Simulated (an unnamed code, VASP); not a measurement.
# Cross-check of TeWS (2H WSTe monolayer) between VASP and the unnamed code, part 2 of 2

One calculation is typed for both programs; each brings its own data sets. How far apart do they land? Of the first pair: The structure shown is the start of the unnamed-code relaxation below; VASP solves that cell, so the two are compared at the walk's first step.

VASP 6.6.1 and the unnamed code.

So far. Step 6 (unnamed code: relaxation, PBE): This is the run of step 2 again, met here at its other cell.

## 8. Comparison

What differs besides the data sets and the points named for the pairs above, as far as they apply: the data sets hold 36 valence electrons in the unnamed code (on its default PAW (the set named soft_2) files) and 18 in VASP; the cutoff is 420 eV in the unnamed code and 600 eV in VASP; the unnamed code's pressure holds a Pulay correction, VASP's none. Total energies have different zeros and are not compared.

Compared:

| quantity | unnamed code | VASP | difference |
| --- | --- | --- | --- |
| pressure (GPa) | 0.00 | -0.23 | +0.23 |
| gap on the k mesh (eV) | 1.352 | 1.350 | +0.002 |

Forces (eV/Å; atoms numbered as in POSCAR):

| atom | unnamed code x, y, z | VASP x, y, z |
| --- | --- | --- |
| W1 | 0.000, 0.000, -0.001 | 0.000, 0.000, -0.010 |
| S2 | 0.000, 0.000, 0.001 | 0.000, 0.000, -0.066 |
| Te3 | 0.000, 0.000, 0.000 | 0.000, 0.000, 0.076 |

The forces differ by 34 meV/Å r.m.s., where the r.m.s. force is 0.000 eV/Å in the unnamed code and 0.034 eV/Å in VASP: the atoms lie near their places of rest in the unnamed code, so a percentage would say little (all taken over all components). A gap on the mesh is an upper bound, since the band edges may lie between its points; neither run holds spin-orbit coupling, which can move the band edges of a compound of W. Where the cell holds vacuum, a pressure given here is an average over it and none of the material.

## 9. The unnamed code: relaxation, PBE

The two programs are compared at the cell with which this relaxation starts, whose forces are those of its first step.

The structure compared here is the start of the unnamed-code relaxation; VASP solves that cell, so the two are compared at the walk's first step.

input.yaml reads:

```yaml
crystal:
  lattice:
    - [3.61179, 0.0, 0.0]
    - [-1.805895, 3.127902, 0.0]
    - [0.0, 0.0, 16.65]
  atoms:
    - { symbol: W, position: [0.0, 0.0, 0.50984813] }
    - { symbol: S, position: [0.33333333, 0.66666667, 0.60477824] }
    - { symbol: Te, position: [0.33333333, 0.66666667, 0.38537363] }
kpoints:
  mp_grid: { grid: [6, 6, 1] }
scf:
  occupations: { method: fermi_dirac, width: 0.05 }
  max_iter: 100
hamiltonian:
  xc: pbe
relax:
  adjacent_minimum: "off"
  f_tol: 0.05
  max_steps: 40
  cell: { fix: [c, alpha, beta] }
```

On the command line:

```
dft run input.yaml --threads 4 --pin off --max-ram 10240MiB --backend cpu --events-out ev --progress --plain --runs-dir out
```

Numbers of over 12 decimals in the logs are rounded to 6 here.

What it wrote:

```text
[...]
Crystal: 3 atoms, lattice volume = 188.100 Å³
Basis set: ecut = 420 eV, 3631 PW (Γ), exchange–correlation on 50×50×240 points (8 copies of the dense FFT grid, shifted against one another)
Bands: 22, of which v1, the nominal top of the filled ones, is band 18 counted from 1 (17 counted from 0)
Symmetry: 6 space group operations
[...]
k-points: 7 of 36 (time reversal used)
[...]
P = ⅓ Tr σ = 0.0097 GPa (0.097 kbar)
--- Relaxed structure (5 steps of the walk, 5 accepted, 1 SCFs on fresh bases) ---
[...]
cell:  # Å, volume = 163.5044 Å³
    - [3.367381, 0, 0]
    - [-1.683691, 2.916238, 0]
    - [0, 0, 16.65]
  atoms:
    - { symbol: W, position: [-3.742123395195237e-17, -2.4671622953265815e-17, 0.508635] }
    - { symbol: S, position: [0.333333, 0.666667, 0.597492] }
    - { symbol: Te, position: [0.333333, 0.666667, 0.393872] }
[key lines of the parts left out:]
SCF converged after 8 iterations
Free energy (F): -18267.962931 eV
Fermi energy:    2.374978 eV
```

Wall time 4.1 s (4 threads of Arm Neoverse V2, shared host); peak memory 0.45 GiB.

## 10. VASP: single point, PBE, start cell, pair 3

The same cell, functional, mesh and smearing now go to VASP, with its own data sets.

INCAR reads:

```
SYSTEM = TeWS
PREC = Accurate
ENCUT = 520
EDIFF = 1E-06
NELM = 120
ISMEAR = -1
SIGMA = 0.05
LREAL = .FALSE.
ALGO = Normal
GGA = PE
NBANDS = 15
LASPH = .TRUE.
LORBIT = 11
LWAVE = .FALSE.
LCHARG = .FALSE.
ISIF = 2
GGA_COMPAT = .FALSE.
EFERMI = MIDGAP
```

POSCAR reads:

```
TeWS
1.0
    3.6117900000      0.0000000000      0.0000000000
   -1.8058950000      3.1279020000      0.0000000000
    0.0000000000      0.0000000000     16.6500000000
W S Te
1 1 1
Direct
    0.0000000000      0.0000000000      0.5098481081
    0.3333333333      0.6666666667      0.6047782583
    0.3333333333      0.6666666667      0.3853736336
```

KPOINTS reads:

```
Automatic mesh
0
Gamma
6 6 1
0 0 0
```

Potentials, in the order of the species: W, S and Te (PBE family, release 64).

On the command line:

```
mpirun -np 1 vasp_std
```

What it wrote:

```text
[... set-up lines as in an earlier step ...]
 entering main loop
       N       E                     dE             d eps       ncg     rms          rms(c)
DAV:   1     0.989448253337E+02    0.98945E+02   -0.59362E+03   210   0.887E+02
DAV:   2    -0.948519224384E+01   -0.10843E+03   -0.99177E+02   289   0.167E+02
DAV:   3    -0.217049738150E+02   -0.12220E+02   -0.12048E+02   280   0.608E+01
DAV:   4    -0.220569411800E+02   -0.35197E+00   -0.34724E+00   289   0.121E+01
[...]
DAV:  21    -0.203493627169E+02   -0.25665E-05   -0.73754E-08   210   0.150E-03    0.984E-04
DAV:  22    -0.203493653319E+02   -0.26149E-05   -0.13356E-07   196   0.136E-03    0.722E-04
DAV:  23    -0.203493659941E+02   -0.66228E-06   -0.24532E-08   217   0.693E-04
   1 F= -.20349366E+02 E0= -.20349357E+02  d E =-.180198E-04
```

Parts of OUTCAR (step 10):

```text
  Total       -8.0726143     -8.0726149     -9.3284618     -0.0000000      0.0000000     -0.0000000
  in kB      -68.7598498    -68.7598545    -79.4567418     -0.0000000      0.0000000     -0.0000000
  external PRESSURE =     -72.3254820 kB  Pullay stress =       0.0000000 kB

 POSITION                                       TOTAL-FORCE (eV/Angst)
 -----------------------------------------------------------------------------------
      0.00000      0.00000      8.48897        -0.000000     -0.000000     -0.233391
     -0.00000      2.08527     10.06956         0.000000     -0.000000     -2.414265
     -0.00000      2.08527      6.41647        -0.000000      0.000000      2.647657
 -----------------------------------------------------------------------------------
    total drift:                                0.000000     -0.000000     -0.000151

  FREE ENERGIE OF THE ION-ELECTRON SYSTEM (eV)
  ---------------------------------------------------
  free  energy   TOTEN  =       -20.3493659941 eV

  energy  without entropy=      -20.3493479743  energy(sigma->0) =      -20.34935698

[... 3 further parts left out ...]
[key lines of the parts left out:]
E-fermi :  -0.5819
```

## 11. Comparison

What differs besides the data sets and the points named for the pairs above, as far as they apply: the data sets hold 36 valence electrons in the unnamed code (on its default PAW (the set named soft_2) files) and 18 in VASP. Total energies have different zeros and are not compared.

Forces (eV/Å; atoms numbered as in POSCAR):

| atom | unnamed code x, y, z | VASP x, y, z |
| --- | --- | --- |
| W1 | 0.000, 0.000, -0.251 | 0.000, 0.000, -0.233 |
| S2 | 0.000, 0.000, -2.330 | 0.000, 0.000, -2.414 |
| Te3 | 0.000, 0.000, 2.581 | 0.000, 0.000, 2.648 |

The forces differ by 36 meV/Å r.m.s., which is 3.0 % of the r.m.s. force of 1.197 eV/Å (both taken over all components). Where the cell holds vacuum, a pressure given here is an average over it and none of the material.

## 12. Outcome

```yaml
r_m_s_force_difference_single_point_pbe_start_cell_pair_1: 34 meV/Å
r_m_s_force_difference_single_point_pbe_cell_relaxed_in_part_pair_2: 34 meV/Å
r_m_s_force_difference_single_point_pbe_start_cell_pair_3: 3.0 % of the r.m.s. force
```

**Reading.** The r.m.s. force difference is 34 meV/Å (single point, PBE, cell relaxed in part, pair 2), beyond the 12 meV/Å picked in this series as the mark of a large difference. The data sets hold unlike numbers of valence electrons (36 in the unnamed code and 18 in VASP), so part of the differences may come from the potentials. For single point, PBE, start cell, pair 1, no further run moves any of the tabulated differences by more than a quarter of its size. What causes the difference of the single point, PBE, cell relaxed in part, pair 2 pair stays open here. What causes the difference of the single point, PBE, start cell, pair 3 pair stays open here. 1 further pair of this series is not shown here. How closely two codes agree says nothing of how well the functional describes the real material.

[Lines on the potential files, build, host, timing and source positions are cut from VASP's logs without a mark.]

[Logs are printed without paths, hosts, clocks, repeated set-up lines and the standing remarks that a program may print on its own settings, such as how far it seeks lower states.]

[Hosts, paths, dates, database ids (printed as entryN), source tags and the programs' standing remarks are cut or masked in the printed files.]

[VASP runs that did not converge can be left out without a line of their own.]
